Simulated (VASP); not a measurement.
Energy against volume of Mg2Ge (antifluorite). Computed with optB88-vdW, VASP's PBE PAW potentials (set 64) (plane waves; VASP 6.6.1). Settings: 520 eV cut-off, 6×6×6 Γ-centred mesh, Gaussian smearing of 0.050 eV, potentials Mg Ge_d.

| V (Å³/atom) | E (eV/atom) |
|---|---|
| 20.990 | -0.65778 |
| 21.640 | -0.66098 |
| 22.289 | -0.65786 |
| 22.938 | -0.64933 |

Q: Fit these four points and predict the energy of the run at 20.341 Å³/atom.

A: A cubic in V^(−2/3), the third-order Birch-Murnaghan form, passes through the four points with V0 = 21.63 Å³/atom and B0 = 52 GPa, and gives -0.6472 eV/atom there. The run gave -0.6472 eV/atom, +0.0 meV/atom from the fit; all five points give B0 = 52 GPa.

The compound is Mg2Ge in the antifluorite structure. It was relaxed first.
